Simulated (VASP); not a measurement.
# BaTi8Pb7O24 (P1) in VASP: further runs

The runs below take BaTi8Pb7O24 through single point, with PBE.

Program: VASP 6.6.1. These are calculated values, not measurements. Logs are shortened: lines on timing, memory, paths and dates and some standing lists are left out, and cuts for length are marked.

**1. The cell of the first run**

The typed cell holds 40 atoms: a = 7.948 Å, b = 7.948 Å, c = 7.948 Å, α = 90.00°, β = 90.00°, γ = 90.00°.

**2. Single point, PBE**

File INCAR:

```
PREC = Accurate
ENCUT = 520
EDIFF = 1E-6
ISMEAR = 0
SIGMA = 0.01
LREAL = Auto
LASPH = T
NELM = 80
ALGO = Normal
ISIF = 2
LWAVE = F
LCHARG = T
GGA = PE
LELF = T
LVHAR = T
NBANDS = 200
```

File KPOINTS:

```
regular mesh
0
Gamma
  1 1 1
```

File POSCAR:

```
BaTi8Pb7O24
1.0
    7.9476000000      0.0000000000      0.0000000000
    0.0000000000      7.9476000000      0.0000000000
    0.0000000000      0.0000000000      7.9476000000
Pb Ti O Ba
7 8 24 1
Direct
    0.9984523630      0.9993079672      0.0065051085
    0.9977980774     -0.0041396145      0.5025164830
   -0.0026045599      0.4953193417     -0.0039005486
    1.0021012633      0.4880089587      0.5047309880
    0.5068699985      1.0024535709      1.0098268660
    0.4992828024     -0.0047058231      0.5080779103
    0.4938975288      0.4968040666      0.9944889023
    0.2374804973      0.2391036288      0.2626579093
    0.2477225829      0.2338190145      0.7648975791
    0.2589460969      0.7525668126      0.2600910967
    0.2411042327      0.7468795611      0.7691504354
    0.7505662087      0.2333157180      0.2574362072
    0.7513085711      0.2399340681      0.7697166440
    0.7594745584      0.7396950023      0.2511072525
    0.7353163219      0.7380215411      0.7648598319
    0.2404247823      0.2677663697      0.9943504957
    0.9931929136      0.2745608737      0.2105415471
    0.2407770899      0.0226105994      0.2258165987
    0.2430419246      0.2852181791      0.4929161005
    0.0266495546      0.2954350999      0.7394181891
    0.2406638482      1.0188484574      0.7151718758
    0.2894710353      0.7704967537      0.9943630782
    0.9985781871      0.7746112034      0.2149076451
    0.2293522573      0.5358472998      0.2178393477
    0.2592606573      0.7601414263      0.4976470884
   -0.0128843928      0.7738688409      0.7416326941
    0.2806255977      0.5301852131      0.7515098898
    0.7510065932      0.3010342745     -0.0152498868
    0.4985026926      0.2668856007      0.2254139614
    0.7411545624      1.0050329659      0.1851879813
    0.7596003825      0.2511324173      0.4960868690
    0.5196914792      0.2618274699      0.7270119281
    0.7839096079      1.0097639539      0.7433816498
    0.7344984649      0.7549826363      0.9806230812
    0.4977477477      0.7999647692      0.2398459912
    0.7526297247      0.5013085711      0.2362096734
    0.7541773617      0.8106346570      0.4642281947
    0.4967034073      0.7943530122      0.7138507222
    0.7501006593      0.5072600533      0.7006643515
    0.4993834617      0.4901731340      0.4910916503
```

Potentials or basis: VASP PAW PBE potentials, release 64 (Pb_d, Ti_sv, O, Ba_sv).

The run is started by

```
$ cat potpaw_PBE.64/Pb_d/POTCAR potpaw_PBE.64/Ti_sv/POTCAR potpaw_PBE.64/O/POTCAR potpaw_PBE.64/Ba_sv/POTCAR > POTCAR
$ mpirun -np 1 vasp_gam > vasp.out
```

OUTCAR:

```text
PREC = Accurate
   ENCUT = 520
   EDIFF = 1E-6
   ISMEAR = 0
   LREAL = Auto
   LASPH = T
   NELM = 80
   ISIF = 2
   GGA = PE

 ion  position               nearest neighbor table
   1  0.998  0.999  0.007-  23 2.44  30 2.49  18 2.60  33 2.70  17 2.72  26 2.77  34 2.87  16 2.87
                            22 2.94  21 3.02  13 3.33   9 3.33  11 3.36  12 3.36   8 3.37  14 3.41
   2  0.998  0.996  0.503-  37 2.45  33 2.56  21 2.57  26 2.59  31 2.78  25 2.80  23 2.88  18 2.93
                            19 3.02  20 3.04   8 3.32  12 3.35  14 3.42  10 3.43   9 3.45  13 3.48
   3  0.997  0.495  0.996-  17 2.45  28 2.50  24 2.57  20 2.60  16 2.65  36 2.73  23 2.82  34 2.94
                            27 2.99  26 3.00  11 3.32  13 3.34  15 3.38  14 3.38   9 3.41   8 3.50
   4  0.002  0.488  0.505-  20 2.42  19 2.50  39 2.54  31 2.70  17 2.89  36 2.91  24 2.93  26 2.95
                            25 2.98  27 2.98   8 3.33  14 3.43  12 3.46   9 3.49  11 3.50  13 3.51
   5  0.507  0.002  0.010-  30 2.33  35 2.44  22 2.53  34 2.68  29 2.71  18 2.73  38 2.88  16 2.99
                            32 3.05  13 3.31  12 3.32   9 3.38  15 3.39  10 3.43  14 3.47   8 3.49
   6  0.499  0.995  0.508-  38 2.29  37 2.53  35 2.64  21 2.64  25 2.67  32 2.75  31 2.90  33 2.94
                            18 3.05  10 3.35  12 3.40   9 3.43  15 3.44   8 3.45  13 3.48  11 3.52
   7  0.494  0.497  0.994-  28 2.57  27 2.58  29 2.59  22 2.71  16 2.72  24 2.77  34 2.81  36 2.81
                            32 2.84  15 3.27  11 3.35   9 3.39  13 3.40  10 3.47  14 3.51   5 3.93
   8  0.237  0.239  0.263-  18 1.75  19 1.87  17 2.01  29 2.11  16 2.14  24 2.39   2 3.32   4 3.33
                             1 3.37  40 3.41   6 3.45   5 3.49   3 3.50
   9  0.248  0.234  0.765-  21 1.75  20 1.84  16 1.84  32 2.19  19 2.20  27 2.37   1 3.33   5 3.38
                             7 3.39   3 3.41   6 3.43   2 3.45   4 3.49  40 3.59
  10  0.259  0.753  0.260-  24 1.77  25 1.89  35 1.94  23 2.11  22 2.13  18 2.17   6 3.35  40 3.37
                             2 3.43   5 3.43   7 3.47   1 3.49   4 3.52
  11  0.241  0.747  0.769-  27 1.76  22 1.84  26 2.04  38 2.11  25 2.17  21 2.20   3 3.32   7 3.35
                             1 3.36   2 3.49   5 3.50   4 3.50   6 3.52  40 3.64
  12  0.751  0.233  0.257-  31 1.90  30 1.90  17 1.99  29 2.04  36 2.14  28 2.23   5 3.32   2 3.35
                             1 3.36   6 3.40  40 3.41   4 3.46
  13  0.751  0.240  0.770-  28 1.78  33 1.86  32 1.88  31 2.18  39 2.19  20 2.25   5 3.31   1 3.33
                             3 3.34   7 3.40   2 3.48   6 3.48   4 3.51  40 3.59
  14  0.759  0.740  0.251-  37 1.79  36 1.90  23 1.94  35 2.14  34 2.16  30 2.18   3 3.38   1 3.41
                             2 3.42   4 3.43  40 3.44   5 3.47   7 3.51
  15  0.735  0.738  0.765-  34 1.72  39 1.91  38 1.99  26 2.03  33 2.20   7 3.27   3 3.38   5 3.39
                             6 3.44  40 3.48   1 3.52
  16  0.240  0.268  0.994-   9 1.84   8 2.14   3 2.65   7 2.72   1 2.87   5 2.99
  17  0.993  0.275  0.211-  12 1.99   8 2.01   3 2.45   1 2.72   4 2.89
  18  0.241  0.023  0.226-   8 1.75  10 2.17   1 2.60   5 2.73   2 2.93   6 3.05
  19  0.243  0.285  0.493-   8 1.87   9 2.20   4 2.50  40 2.61   2 3.02
  20  0.027  0.295  0.739-   9 1.84  13 2.25   4 2.42   3 2.60   2 3.04
  21  0.241  0.019  0.715-   9 1.75  11 2.20   2 2.57   6 2.64   1 3.02
  22  0.289  0.770  0.994-  11 1.84  10 2.13   5 2.53   7 2.71   1 2.94
  23  0.999  0.775  0.215-  14 1.94  10 2.11   1 2.44   3 2.82   2 2.88
  24  0.229  0.536  0.218-  10 1.77   8 2.39   3 2.57   7 2.77   4 2.93  40 3.07
  25  0.259  0.760  0.498-  10 1.89  11 2.17   6 2.67   2 2.80  40 2.87   4 2.98
  26  0.987  0.774  0.742-  15 2.03  11 2.04   2 2.59   1 2.77   4 2.95   3 3.00
  27  0.281  0.530  0.752-  11 1.76   9 2.37   7 2.58  40 2.72   4 2.98   3 2.99
  28  0.751  0.301  0.985-  13 1.78  12 2.23   3 2.50   7 2.57
  29  0.499  0.267  0.225-  12 2.04   8 2.11   7 2.59   5 2.71  40 2.76
  30  0.741  0.005  0.185-  12 1.90  14 2.18   5 2.33   1 2.49
  31  0.760  0.251  0.496-  12 1.90  13 2.18   4 2.70   2 2.78  40 2.81   6 2.90
  32  0.520  0.262  0.727-  13 1.88   9 2.19  40 2.61   6 2.75   7 2.84   5 3.05
  33  0.784  0.010  0.743-  13 1.86  15 2.20   2 2.56   1 2.70   6 2.94
  34  0.734  0.755  0.981-  15 1.72  14 2.16   5 2.68   7 2.81   1 2.87   3 2.94
  35  0.498  0.800  0.240-  10 1.94  14 2.14   5 2.44   6 2.64  40 3.17
  36  0.753  0.501  0.236-  14 1.90  12 2.14   3 2.73   7 2.81  40 2.86   4 2.91
  37  0.754  0.811  0.464-  14 1.79   2 2.45   6 2.53  40 3.26
  38  0.497  0.794  0.714-  15 1.99  11 2.11   6 2.29   5 2.88  40 3.00
  39  0.750  0.507  0.701-  15 1.91  13 2.19   4 2.54  40 2.60
  40  0.499  0.490  0.491-  39 2.60  19 2.61  32 2.61  27 2.72  29 2.76  31 2.81  36 2.86  25 2.87
                            38 3.00  24 3.07  35 3.17  37 3.26  10 3.37  12 3.41   8 3.41  14 3.44

  LATTYP: Found a simple cubic cell.
 ALAT       =     7.9476000000

  Lattice vectors:

 A1 = (   7.9476000000,   0.0000000000,   0.0000000000)
 A2 = (   0.0000000000,   7.9476000000,   0.0000000000)
 A3 = (   0.0000000000,   0.0000000000,   7.9476000000)

Analysis of symmetry for initial positions (statically):
=====================================================================
 Subroutine PRICEL returns:
 Original cell was already a primitive cell.

 Routine SETGRP: Setting up the symmetry group for a
 simple cubic supercell.

 Subroutine GETGRP returns: Found  1 space group operations
 (whereof  1 operations were pure point group operations)
[... 140 lines left out ...]
     0.000000000  0.000000000  0.000000000

 Subroutine IBZKPT returns following result:
 ===========================================

 Found      1 irreducible k-points:

 Following reciprocal coordinates:
            Coordinates               Weight
  0.000000  0.000000  0.000000      1.000000
   k-points           NKPTS =      1   k-points in BZ     NKDIM =      1   number of bands    NBANDS=    200
   number of dos      NEDOS =    301   number of ions     NIONS =     40
   total plane-waves  NPLWV = 216000
   dimension x,y,z NGX =    60 NGY =   60 NGZ =   60
   dimension x,y,z NGXF=   120 NGYF=  120 NGZF=  120
   ions per type =               7   8  24   1
   NGX,Y,Z   is equivalent  to a cutoff of  12.55, 12.55, 12.55 a.u.
   NGXF,Y,Z  is equivalent  to a cutoff of  25.10, 25.10, 25.10 a.u.
 SYSTEM =  unknown system
   PREC   = accura    normal or accurate (medium, high low for compatibility)
   ISTART =      0    job   : 0-new  1-cont  2-samecut
   ICHARG =      2    charge: 1-file 2-atom 10-const
   ISPIN  =      1    spin polarized calculation?
   LNONCOLLINEAR =      F non collinear calculations
   LSORBIT =      F    spin-orbit coupling
   LASPH  =      T    aspherical Exc in radial PAW
   ENCUT  =  520.0 eV  38.22 Ry    6.18 a.u.  14.78 14.78 14.78*2*pi/ulx,y,z
   NELM   =     80;   NELMIN=  2; NELMDL= -5     # of ELM steps
   EDIFF  = 0.1E-05   stopping-criterion for ELM
   LREAL  =      T    real-space projection
   EDIFFG = 0.1E-04   stopping-criterion for IOM
   NSW    =      0    number of steps for IOM
   IBRION =     -1    ionic relax: 0-MD 1-quasi-New 2-CG
   NFREE  =      0    steps in history (QN), initial steepest desc. (CG)
   ISIF   =      2    stress and relaxation
   ISYM   =      2    0-nonsym 1-usesym 2-fastsym
   POTIM  = 0.5000    time-step for ionic-motion
   TEBEG  =    0.0;   TEEND  =   0.0 temperature during run
   PSTRESS=    0.0 pullay stress
   NELECT =     348.0000    total number of electrons
   NUPDOWN=      -1.0000    fix difference up-down
   EMIN   =  10.00;   EMAX   =-10.00  energy-range for DOS
   EFERMI =   0.00;   METHOD = LEGACY
   ISMEAR =     0;   SIGMA  =   0.01  broadening in eV -4-tet -1-fermi 0-gaus
   EFERMI_NEDOS =   21; number of points for ismear=-14 and -15
   IALGO  =     38    algorithm
   IMIX   =      4    mixing-type and parameters
     AMIX     =   0.40;   BMIX     =  1.00
     AMIX_MAG =   1.60;   BMIX_MAG =  1.00
  volume/ion in A,a.u.               =      12.55        84.69
  Fermi-wavevector in a.u.,A,eV,Ry     =   1.448878  2.737983 28.562008  2.099248
  Thomas-Fermi vector in A             =   2.566669
   LORBIT       =      0    0 simple, 1 ext, 2 COOP (PROOUT), +10 PAW based schemes
   GGA     = PE    functional components
   LHFCALC =     F    Hartree Fock is set to
   AEXX    =    0.0000 exact exchange contribution
   IVDW    =     0    specifies the selected vdW correction
   LEPSILON=     F    determine dielectric tensor
   LRPA    =     F    only Hartree local field effects (RPA)
 non-spin polarized calculation
 Gauss-broadening in eV      SIGMA  =   0.01
  energy-cutoff  :      520.00
  volume of cell :      502.00
 maximum number of plane-waves:      6759
 NGX is ok and might be reduce to    60
   NGX = 29   NGY = 29   NGZ = 29

 number of electron     347.9999976 magnetization

 Free energy of the ion-electron system (eV)
  ---------------------------------------------------
  ext. energy  EPLUGINS =         0.00000000
  ---------------------------------------------------
  free energy    TOTEN  =      -299.90599695 eV

  energy without entropy =     -299.90599695  energy(sigma->0) =     -299.90599695

 E-fermi :   6.1119     XC(G=0): -11.4051

 val. band max:        6.0165103624   @ k =   0.0000   0.0000   0.0000
 cond. band min:       8.1466459704   @ k =   0.0000   0.0000   0.0000
 fundamental gap:      2.1301356080
 Fermi energy:         6.1118750335

 k-point     1 :       0.0000    0.0000    0.0000
  band No.  band energies     occupation
      1     -51.1182      2.00000
      2     -50.9167      2.00000
      3     -50.8027      2.00000
      4     -50.6810      2.00000
      5     -50.6292      2.00000
      6     -50.6183      2.00000
[... 178 lines left out ...]
    185       9.0709      0.00000
    186       9.1519      0.00000
 [bands above 186 left out]

------------------------ aborting loop because EDIFF is reached ----------------------------------------

  FORCE on cell =-STRESS in cart. coord.  units (eV):
  Direction    XX          YY          ZZ          XY          YZ          ZX
  --------------------------------------------------------------------------------------
  -------------------------------------------------------------------------------------
  Total        7.4078747     24.7449667     26.0213772      1.3427837     -3.6733637      1.3463423
  in kB       23.6426530     78.9749670     83.0487037      4.2855703    -11.7237488      4.2969279
  external PRESSURE =      61.8887746 kB  Pullay stress =       0.0000000 kB

 VOLUME and BASIS-vectors are now :
 -----------------------------------------------------------------------------
  energy-cutoff  :      520.00
  volume of cell :      502.00
      direct lattice vectors                 reciprocal lattice vectors
     7.947600000  0.000000000  0.000000000     0.125824148  0.000000000  0.000000000
     0.000000000  7.947600000  0.000000000     0.000000000  0.125824148  0.000000000
     0.000000000  0.000000000  7.947600000     0.000000000  0.000000000  0.125824148

 POSITION                                       TOTAL-FORCE (eV/Angst)
 -----------------------------------------------------------------------------------
      7.93530      7.94210      0.05170        -0.018993     -0.397455      0.035780
      7.93010      7.91470      3.99380        -0.211437     -0.607665      0.798676
      7.92690      3.93660      7.91660         0.289159     -0.115892      0.424763
      0.01670      3.87850      4.01140        -0.253955      0.074038      0.390474
      4.02840      0.01950      0.07810        -0.625262     -0.275565     -0.030031
      3.96810      7.91020      4.03800         0.040735     -0.283897      0.099559
[... 32 lines left out ...]
      5.96150      4.03150      5.56860         0.117053      1.411445      0.844439
      3.96890      3.89570      3.90300         0.080038      0.713888      0.022298
 -----------------------------------------------------------------------------------
    total drift:                                0.005309     -0.025214     -0.007150

  FREE ENERGIE OF THE ION-ELECTRON SYSTEM (eV)
  ---------------------------------------------------
  free  energy   TOTEN  =      -299.9059969544 eV

  energy  without entropy=     -299.9059969544  energy(sigma->0) =     -299.90599695
```

Run time: 4.3 min. Hardware: 1 thread of AMD EPYC 7R13 (Zen 3), shared host; peak memory 0.46 GiB.

Results:

```yaml
Free_energy: -299.9060 eV
Pressure: 6.2 GPa
Largest_force: 2.620 eV/Å
Band_gap_on_the_k_mesh: 2.13 eV
```

Forces in eV/Å, atoms in the order of the input:
```
Pb  -0.019 -0.397  0.036
Pb  -0.211 -0.608  0.799
Pb   0.289 -0.116  0.425
Pb  -0.254  0.074  0.390
Pb  -0.625 -0.276 -0.030
Pb   0.041 -0.284  0.100
Pb  -0.358 -0.529  0.542
Ti   0.518  1.035 -0.825
Ti   0.651  1.537  0.106
Ti  -0.478  0.224  0.439
Ti  -0.385  0.848 -0.417
Ti  -0.290  0.556  0.331
Ti  -0.339  0.109 -1.960
Ti   0.095 -0.063 -0.501
Ti   0.755  0.467 -2.465
O    0.707  0.086 -0.401
O    0.051 -0.591  0.892
O   -0.207 -0.758  0.458
O   -0.047 -0.153 -0.951
O   -1.564 -0.169 -0.110
O   -0.105 -0.942  0.274
O   -0.539  0.652 -0.971
O   -0.299  0.348  0.161
O    0.643 -1.316  0.330
O   -0.560  0.146 -1.360
O    1.319 -0.798 -0.024
O   -0.171 -1.098 -0.138
O    0.179 -0.492  0.445
O   -0.005 -0.005  0.263
O    1.014  1.666  0.660
O    0.536 -0.487 -2.276
O   -1.013 -0.453  0.687
O   -0.542  0.911  0.468
O   -0.366 -0.573  1.376
O    0.312 -0.949  0.273
O   -0.347  1.526  0.712
O    0.050 -0.665  0.751
O    1.364 -0.589  0.647
O    0.117  1.411  0.844
Ba   0.080  0.714  0.022
```

Levels at points of the mesh, in eV from the valence-band top:
| k point | band 170 | band 171 | band 172 | band 173 | band 174 | band 175 | band 176 | band 177 | band 178 | band 179 |
| --- | --- | --- | --- | --- | --- | --- | --- | --- | --- | --- |
| (0.00, 0.00, 0.00) | -0.52 | -0.50 | -0.44 | -0.10 | 0.00 | 2.13 | 2.41 | 2.44 | 2.61 | 2.67 |

Caveat: the k points lie up to 0.79 Å⁻¹ apart; spin-orbit coupling is left out, which moves the levels of the heavy elements; forces of over 1 eV/Å act on the atoms, so gaps and moduli don't describe the material at rest. A k mesh can miss the band edges.

(Continued in part 2 of 2.)
